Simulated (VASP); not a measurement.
Level of theory: PBEsol GGA, VASP's PBE PAW potentials (set 64) (plane waves; VASP).

VASP input:

**INCAR**
```
SYSTEM  =  SnO
PREC  =  Accurate; ENCUT  =  520; LREAL  =  .FALSE.
LASPH  =  .TRUE.
EDIFF  =  1E-7; NELM  =  100; ALGO  =  Normal
LMAXMIX  =  4
ISMEAR  =  0; SIGMA  =  0.01
GGA  =  PS
ISIF  =  2
LWAVE  =  .FALSE.; LCHARG  =  .FALSE.
DIPOL  =  0.123 0.137 0.151
LCALCPOL  =  .TRUE.
```

KPOINTS:
```
Automatic mesh
0
gamma
 8 5 7
0 0 0
```

**POSCAR**
```
SnO
11.4035430
  0.2911237047   0.0000000000   0.0000000000
  0.0000000000   0.4999999902   0.0000000000
  0.0000000000   0.0000000000   0.3344153504
Sn O
2 2
Cartesian
  0.0000000000   0.1178080891   0.1871781382
  0.1455618523   0.3821919011   0.0199704630
  0.0000000000   0.4410059410   0.2308410498
  0.1455618523   0.0589940492   0.0636333746
```

POTCAR, in this order: Sn_d O (PBE.64 set). Program: vasp_std.

The resulting files:

File OSZICAR:
```
       N       E                     dE             d eps       ncg     rms          rms(c)
DAV:   1     0.416987195129E+03    0.41699E+03   -0.21177E+04  2936   0.254E+03
DAV:   2     0.327800346356E+02   -0.38421E+03   -0.37690E+03  3160   0.588E+02
DAV:   3    -0.247100602411E+02   -0.57490E+02   -0.56719E+02  3440   0.200E+02
DAV:   4    -0.270277710176E+02   -0.23177E+01   -0.23147E+01  3344   0.451E+01
DAV:   5    -0.270941138354E+02   -0.66343E-01   -0.66332E-01  3552   0.771E+00    0.109E+01
DAV:   6    -0.238062359397E+02    0.32879E+01   -0.24304E+01  4648   0.544E+01    0.512E+00
DAV:   7    -0.237027802140E+02    0.10346E+00   -0.24362E+00  3360   0.101E+01    0.258E+00
DAV:   8    -0.236808159723E+02    0.21964E-01   -0.57708E-01  3776   0.524E+00    0.949E-01
DAV:   9    -0.236587287272E+02    0.22087E-01   -0.13558E-01  4824   0.345E+00    0.239E-01
DAV:  10    -0.236607386919E+02   -0.20100E-02   -0.19897E-02  4144   0.126E+00    0.222E-01
DAV:  11    -0.236596133172E+02    0.11254E-02   -0.62512E-03  4480   0.684E-01    0.223E-02
DAV:  12    -0.236596704417E+02   -0.57124E-04   -0.57791E-04  3056   0.161E-01    0.343E-02
DAV:  13    -0.236596644136E+02    0.60280E-05   -0.22846E-05  4728   0.462E-02    0.215E-02
DAV:  14    -0.236596622701E+02    0.21435E-05   -0.24003E-06  3128   0.112E-02    0.131E-02
DAV:  15    -0.236596603700E+02    0.19001E-05   -0.60877E-06  3520   0.217E-02    0.153E-03
DAV:  16    -0.236596605098E+02   -0.13972E-06   -0.34145E-07  3032   0.519E-03    0.917E-04
DAV:  17    -0.236596605715E+02   -0.61717E-07   -0.56986E-08  1736   0.202E-03
   1 F= -.23659661E+02 E0= -.23659661E+02  d E =-.345162E-28
```

OUTCAR:
```
------------------------ aborting loop because EDIFF is reached ----------------------------------------
  FORCE on cell =-STRESS in cart. coord.  units (eV):
  Direction    XX          YY          ZZ          XY          YZ          ZX
  --------------------------------------------------------------------------------------
  Total       -1.7662265      0.3541663     -2.6737865      0.0000000      0.0000000      0.0000000
  in kB      -39.2016003      7.8607618    -59.3449989      0.0000000      0.0000000      0.0000000
  external PRESSURE =     -30.2286125 kB  Pullay stress =       0.0000000 kB
  volume of cell :       72.19
      direct lattice vectors                 reciprocal lattice vectors
     3.319841685  0.000000000  0.000000000     0.301219183  0.000000000  0.000000000
     0.000000000  5.701771388  0.000000000     0.000000000  0.175384092  0.000000000
     0.000000000  0.000000000  3.813519828     0.000000000  0.000000000  0.262224938
 POSITION                                       TOTAL-FORCE (eV/Angst)
 -----------------------------------------------------------------------------------
      0.00000      1.34343      2.13449         0.000000     -0.278318     -0.702315
      1.65992      4.35834      0.22773         0.000000      0.278318     -0.702315
      0.00000      5.02903      2.63241         0.000000     -0.704739      0.702315
      1.65992      0.67274      0.72565         0.000000      0.704739      0.702315
 -----------------------------------------------------------------------------------
    total drift:                                0.000000      0.000000      0.000014
  FREE ENERGIE OF THE ION-ELECTRON SYSTEM (eV)
  ---------------------------------------------------
  free  energy   TOTEN  =       -23.6596605715 eV

  energy  without entropy=      -23.6596605715  energy(sigma->0) =      -23.65966057

            Ionic dipole moment: p[ion]=(    16.86480   -31.24571     7.30472 ) |e| Angst

 Total electronic dipole moment: p[elc]=(    -0.00000    -0.00000    -3.14401 ) |e| Angst
```
(Selected blocks of OUTCAR.)

Without a dispersion term in the relaxation, distances and binding between the weakly bound layers, chains or molecules are unreliable, and so is what depends on them.

The structure comes from a computed database's SnO entry (Pmn2_1); how it stands against other phases isn't given here. It was relaxed first, which changed the volume by -10 %. The atoms were then moved part of the way (0.3) towards a centrosymmetric arrangement, as one step of a polarization path, so this is not the relaxed structure and large forces remain.
